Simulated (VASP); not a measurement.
```
MgH2
1.0
    4.50280     0.00000     0.00000
    0.00000     4.50280     0.00000
    0.00000     0.00000     3.00503
Mg H
2 4
Direct
  0.00000   0.00000   0.00000
  0.50000   0.50000   0.50000
  0.30422   0.30422   0.00000
  0.80422   0.19578   0.50000
  0.19578   0.80422   0.50000
  0.69578   0.69578   0.00000
```

Method: PBE GGA, VASP's PBE PAW potentials (set 64) (plane waves; VASP 6.6.1). Settings: 480 eV cut-off, 8×8×10 Γ-centred mesh, Gaussian smearing of 0.050 eV, potentials Mg H.

Each row applies one change to this cell, which was relaxed at other settings and keeps the small stress of the first row; at a fixed cut-off the stress holds a Pulay part, so it need not integrate to ΔE exactly. Stress is in GPa, positive when the cell is compressed; gaps are those on the k-mesh, and 0.00 means metallic.

```csv
change,ΔE (meV/atom),σxx,σyy,σzz,"largest shear component, with its sign (GPa)",largest force (eV/Å),gap (eV)
none,0.0,0.08,0.08,0.11,0.00,0.005,3.77
shear strain γ_xy = +0.5 % with the ions relaxed,0.0,0.08,0.08,0.12,-0.26,0.001,3.75
shear strain γ_xy = -0.5 % with the ions relaxed,0.0,0.08,0.08,0.12,0.26,0.001,3.75
shear strain γ_xy = +1.0 % with the ions relaxed,0.2,0.08,0.08,0.12,-0.52,0.001,3.72
shear strain γ_xy = -1.0 % with the ions relaxed,0.2,0.08,0.08,0.12,0.52,0.001,3.72
shear strain γ_xy = +1.5 % with the ions relaxed,0.4,0.09,0.09,0.13,-0.78,0.001,3.70
shear strain γ_xy = -1.5 % with the ions relaxed,0.4,0.09,0.09,0.13,0.78,0.001,3.70
shear strain γ_xy = +2.0 % with the ions relaxed,0.7,0.10,0.10,0.13,-1.04,0.001,3.67
shear strain γ_xy = -2.0 % with the ions relaxed,0.7,0.10,0.10,0.13,1.04,0.001,3.67
shear strain γ_xy = +2.5 % with the ions relaxed,1.0,0.11,0.11,0.14,-1.30,0.001,3.65
shear strain γ_xy = -2.5 % with the ions relaxed,1.0,0.11,0.11,0.14,1.30,0.001,3.65
shear strain γ_xy = +3.0 % with the ions relaxed,1.5,0.12,0.12,0.15,-1.56,0.001,3.62
shear strain γ_xy = -3.0 % with the ions relaxed,1.5,0.12,0.12,0.15,1.56,0.001,3.62
```

Failed runs are left out, and for metals the shear rows, which the mesh's noise covers.

The compound is MgH2 in the rutile structure.
